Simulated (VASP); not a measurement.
# Mo (P1) in VASP: single point with LDA

Aim: the single point of Mo with LDA.

Program: VASP 6.6.1. These are calculated values, not measurements. Logs are shortened: lines on timing, memory, paths and dates and some standing lists are left out, and cuts for length are marked.

### Step 1. The cell of the first run

The typed cell holds 16 atoms: a = 6.503 Å, b = 6.503 Å, c = 6.503 Å, α = 90.00°, β = 90.00°, γ = 90.00°.

### Step 2. Single point, LDA

File INCAR:

```
ALGO = Normal
EDIFF = 1E-6
ENCUT = 520
ISIF = 2
ISMEAR = -1
LASPH = T
LCHARG = T
LELF = T
LREAL = Auto
LVHAR = T
LWAVE = F
NBANDS = 126
NELM = 60
PREC = Accurate
SIGMA = 0.36
```

File KPOINTS:

```
k-points
0
Gamma
  2 2 2
```

File POSCAR:

```
Mo
1.0
    6.5033650000      0.0000000000      0.0000000000
    0.0000000000      6.5033650000      0.0000000000
    0.0000000000      0.0000000000      6.5033650000
Mo
16
Direct
   -0.0492668026     -0.0065812083      0.0020143418
    0.4355437531     -0.0206969776      0.0508198448
   -0.0412555654      0.4730012847      0.0044592300
   -0.0030138244      0.0135468331      0.5374140926
    0.2099682241      0.2584508174      0.2509162564
    0.4923758700      0.5495155200      0.0157610714
    0.4221814399      0.0224345397      0.5160559187
    0.6865676461      0.2471335993      0.3242167709
   -0.0584927957      0.5518989016      0.4691571210
    0.1836280141      0.7017136513      0.1571032842
    0.2443350481      0.3208339068      0.7489046055
    0.4565636405      0.4982343756      0.4765532920
    0.7322516882      0.8216361837      0.2713518309
    0.6918725921      0.1828899347      0.7846707051
    0.2296810959      0.7627128417      0.7427078136
    0.7287458108      0.8093194831      0.7151528478
```

Potentials or basis: VASP PAW LDA potentials, release 64 (Mo_sv).

Run with:

```bash
cat potpaw_LDA.64/Mo_sv/POTCAR > POTCAR
mpirun -np 1 vasp_std > vasp.out
```

OUTCAR:

```text
EDIFF = 1E-6
   ENCUT = 520
   ISIF = 2
   ISMEAR = -1
   LASPH = T
   LREAL = Auto
   NELM = 60
   PREC = Accurate

 ion  position               nearest neighbor table
   1  0.951  0.993  0.002-  13 2.52  14 2.52  10 2.63  16 2.65  15 2.90   5 2.90   4 3.04   3 3.12
                             2 3.17   8 3.17  11 3.30   2 3.37   3 3.38
   2  0.436  0.979  0.051-  10 2.53  13 2.61   5 2.67  14 2.74  15 2.79   6 2.83   8 2.98   7 3.04
                            16 3.10   1 3.17  11 3.21   1 3.37   7 3.49
   3  0.959  0.473  0.004-  10 2.31   5 2.68  11 2.68  14 2.94   9 3.07   6 3.07  15 3.09   8 3.10
                             1 3.12  13 3.21  16 3.25   1 3.38
   4  0.997  0.014  0.537-  16 2.48  15 2.59  13 2.74   7 2.77  14 2.78   5 2.82   8 2.88  11 2.91
                             1 3.04   9 3.06  10 3.42
   5  0.210  0.258  0.251-   2 2.67  12 2.68   3 2.68   7 2.69   4 2.82   1 2.90   9 2.95  10 2.95
                             6 3.05   8 3.14  11 3.27  11 3.30   8 3.44
   6  0.492  0.550  0.016-  10 2.42  11 2.80  15 2.83   2 2.83  13 2.89  16 3.01  12 3.02   5 3.05
                             3 3.07   8 3.08  14 3.10
   7  0.422  0.022  0.516-  15 2.57   8 2.58  14 2.69   5 2.69  11 2.72  16 2.75   4 2.77  13 2.88
                             2 3.04  12 3.11  12 3.43   2 3.49
   8  0.687  0.247  0.324-  12 2.43   7 2.58   9 2.75  13 2.80   4 2.88   2 2.98  14 3.02   6 3.08
                             3 3.10   5 3.14   1 3.17   5 3.44
   9  0.942  0.552  0.469-  13 2.57  16 2.70  10 2.75   8 2.75  15 2.93   5 2.95   4 3.06   3 3.07
                            11 3.07  12 3.17  12 3.37
  10  0.184  0.702  0.157-   3 2.31   6 2.42   2 2.53   1 2.63  15 2.74   9 2.75   5 2.95  12 3.04
                            13 3.13   4 3.42
  11  0.244  0.321  0.749-  12 2.52   3 2.68   7 2.72   6 2.80  15 2.88   4 2.91  14 3.05   9 3.07
                             2 3.21   5 3.27   5 3.30   1 3.30
  12  0.457  0.498  0.477-   8 2.43  11 2.52   5 2.68  15 2.85   6 3.02  10 3.04  13 3.07  16 3.10
                             7 3.11   9 3.17  14 3.25   9 3.37   7 3.43
  13  0.732  0.822  0.271-   1 2.52   9 2.57   2 2.61   4 2.74   8 2.80   7 2.88   6 2.89  16 2.89
                            12 3.07  10 3.13   3 3.21
  14  0.692  0.183  0.785-  16 2.48   1 2.52   7 2.69   2 2.74   4 2.78   3 2.94   8 3.02  11 3.05
                             6 3.10  12 3.25
  15  0.230  0.763  0.743-   7 2.57   4 2.59  10 2.74   2 2.79   6 2.83  12 2.85  11 2.88   1 2.90
                             9 2.93   3 3.09  16 3.26  16 3.28
  16  0.729  0.809  0.715-   4 2.48  14 2.48   1 2.65   9 2.70   7 2.75  13 2.89   6 3.01   2 3.10
                            12 3.10   3 3.25  15 3.26  15 3.28

  LATTYP: Found a simple cubic cell.
 ALAT       =     6.5033650000

  Lattice vectors:

 A1 = (   6.5033650000,   0.0000000000,   0.0000000000)
 A2 = (   0.0000000000,   6.5033650000,   0.0000000000)
 A3 = (   0.0000000000,   0.0000000000,   6.5033650000)

Analysis of symmetry for initial positions (statically):
=====================================================================
 Subroutine PRICEL returns:
 Original cell was already a primitive cell.

[... 148 lines left out ...]
   EFERMI_NEDOS =   21; number of points for ismear=-14 and -15
   IALGO  =     38    algorithm
   IMIX   =      4    mixing-type and parameters
     AMIX     =   0.40;   BMIX     =  1.00
     AMIX_MAG =   1.60;   BMIX_MAG =  1.00
  volume/ion in A,a.u.               =      17.19       116.01
  Fermi-wavevector in a.u.,A,eV,Ry     =   1.528807  2.889027 31.800235  2.337251
  Thomas-Fermi vector in A             =   2.636515
   LORBIT       =      0    0 simple, 1 ext, 2 COOP (PROOUT), +10 PAW based schemes
   GGA     = CA    functional components
   LHFCALC =     F    Hartree Fock is set to
   AEXX    =    0.0000 exact exchange contribution
   IVDW    =     0    specifies the selected vdW correction
   LEPSILON=     F    determine dielectric tensor
   LRPA    =     F    only Hartree local field effects (RPA)
 non-spin polarized calculation
  energy-cutoff  :      520.00
  volume of cell :      275.05
 maximum number of plane-waves:      7441
   NGX = 25   NGY = 25   NGZ = 25

 number of electron     224.0000001 magnetization

 Free energy of the ion-electron system (eV)
  ---------------------------------------------------
  ext. energy  EPLUGINS =         0.00000000
  ---------------------------------------------------
  free energy    TOTEN  =      -187.36765350 eV

  energy without entropy =     -180.31422096  energy(sigma->0) =     -183.84093723

 E-fermi :  10.8041     XC(G=0): -12.9764

 val. band max:       10.8005162860   @ k =   0.0000   0.5000   0.5000
 cond. band min:      10.8045795897   @ k =   0.0000   0.5000   0.0000
 fundamental gap:      0.0040633037
 Fermi energy:        10.8041025016

 k-point     1 :       0.0000    0.0000    0.0000
  band No.  band energies     occupation
      1     -49.8658      2.00000
      2     -49.7536      2.00000
      3     -49.7276      2.00000
      4     -49.6639      2.00000
      5     -49.6553      2.00000
      6     -49.6361      2.00000
[... 1005 lines left out ...]
    123      12.1724      0.04373
    124      12.2530      0.03511
 [bands above 124 left out]

------------------------ aborting loop because EDIFF is reached ----------------------------------------

  FORCE on cell =-STRESS in cart. coord.  units (eV):
  Direction    XX          YY          ZZ          XY          YZ          ZX
  --------------------------------------------------------------------------------------
  -------------------------------------------------------------------------------------
  Total      -17.9317422    -17.3126070    -23.3889915      0.3292635      0.1020435     -0.7444817
  in kB     -104.4524621   -100.8459973   -136.2409585      1.9179608      0.5944036     -4.3366083
  external PRESSURE =    -113.8464726 kB  Pullay stress =       0.0000000 kB

 VOLUME and BASIS-vectors are now :
 -----------------------------------------------------------------------------
  energy-cutoff  :      520.00
  volume of cell :      275.05
      direct lattice vectors                 reciprocal lattice vectors
     6.503365000  0.000000000  0.000000000     0.153766550  0.000000000  0.000000000
     0.000000000  6.503365000  0.000000000     0.000000000  0.153766550  0.000000000
     0.000000000  0.000000000  6.503365000     0.000000000  0.000000000  0.153766550

 POSITION                                       TOTAL-FORCE (eV/Angst)
 -----------------------------------------------------------------------------------
      6.18297      6.46057      0.01310         1.353984      0.932228      0.582596
      2.83250      6.36877      0.33050         0.809050      1.754489     -1.419723
      6.23506      3.07610      0.02900        -2.292812     -0.513075     -1.156565
      6.48376      0.08810      3.49500        -0.342725      1.057511     -1.275861
      1.36550      1.68080      1.63180        -0.562550     -0.085149      0.053559
      3.20210      3.57370      0.10250         1.331271     -1.678028     -0.808254
[... 8 lines left out ...]
      1.49370      4.96020      4.83010        -0.518359     -0.563711     -0.436873
      4.73930      5.26330      4.65090        -0.920376     -2.279804      0.944215
 -----------------------------------------------------------------------------------
    total drift:                               -0.000321     -0.004176     -0.006196

  FREE ENERGIE OF THE ION-ELECTRON SYSTEM (eV)
  ---------------------------------------------------
  free  energy   TOTEN  =      -187.3676535036 eV

  energy  without entropy=     -180.3142209641  energy(sigma->0) =     -183.84093723
```

stdout:

```text
POSCAR found type information on POSCAR Mo
 POSCAR found :  1 types and      16 ions
 scaLAPACK will be used
 LDA part: xc-table for (Slater(with rela. corr.)+CA(PZ))
 , standard interpolation
 POSCAR, INCAR and KPOINTS ok, starting setup
 FFT: planning ... GRIDC
[... 17 lines left out ...]
|     is unoccupied at all k-points. It is always recommended to include      |
|     a few unoccupied bands to accelerate the convergence of                 |
|     molecular-dynamics runs (even for insulators or semiconductors),        |
|     since the presence of unoccupied bands improves wavefunction            |
|     prediction and helps to suppress 'band-crossings'.                      |
|                                                                             |
 -----------------------------------------------------------------------------
```

Run time: 7.4 min. Hardware: 1 thread of Intel Xeon Platinum 8488C (Sapphire Rapids), shared host; peak memory 0.37 GiB.

Results:

* Free energy: -187.3677 eV
* Pressure: -11.4 GPa
* Largest force: 3.938 eV/Å
* Band gap on the k mesh: zero (bands 112 and 113 overlap by 0.46 eV)

Forces on the atoms (eV/Å):
```
Mo   1.354  0.932  0.583
Mo   0.809  1.754 -1.420
Mo  -2.293 -0.513 -1.157
Mo  -0.343  1.058 -1.276
Mo  -0.563 -0.085  0.054
Mo   1.331 -1.678 -0.808
Mo   0.765 -0.388 -0.401
Mo   1.287  0.092 -1.670
Mo   0.648 -1.625  1.306
Mo  -0.009  1.887  3.457
Mo  -0.772 -1.170  0.493
Mo  -0.012  1.504  0.600
Mo  -0.450 -1.693 -0.071
Mo  -0.315  2.768 -0.198
Mo  -0.518 -0.564 -0.437
Mo  -0.920 -2.280  0.944
```

Caveat: the k points lie up to 0.48 Å⁻¹ apart; the highest band is partly filled, so the run has too few bands; so wide a smearing shifts energies and pressures; forces of over 1 eV/Å act on the atoms, so gaps and moduli don't describe the material at rest.
